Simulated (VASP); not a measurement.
Collinear spin orders set as starts for V3Si (space group Pm-3n), each at the geometry relaxed from a ferromagnetic start (one order's cell is shown).

Given:

```xyz
8
Lattice="4.6927 0.0000 0.0000 0.0000 4.6927 0.0000 0.0000 0.0000 4.6927" Properties=species:S:1:pos:R:3 pbc="T T T"
V      1.1732     0.0000     2.3464
V      3.5196     0.0000     2.3464
V      2.3464     3.5196     0.0000
V      2.3464     1.1732     0.0000
V      0.0000     2.3464     3.5196
V      0.0000     2.3464     1.1732
Si     0.0000     0.0000     0.0000
Si     2.3464     2.3464     2.3464
```

All values below come from PBE GGA, VASP's PBE PAW potentials (set 64) (plane waves; VASP). Settings: 400 eV cut-off, 8×8×8 Γ-centred mesh, Gaussian smearing of 0.050 eV, potentials V_sv Si.

```csv
order,energy over the lowest (meV/atom),largest site moment (μB)
"moments of sites 2,3,4 reversed",0.0,0.00
"moments of sites 2,3,5 reversed",0.0,0.00
ferromagnetic,0.0,0.00
```

All three starts lost their moments and ended in the same non-magnetic state, so the equal energies don't compare magnetic orders.

The structure comes from a computed database's V3Si entry (Pm-3n); how it stands against other phases isn't given here. It was relaxed first.
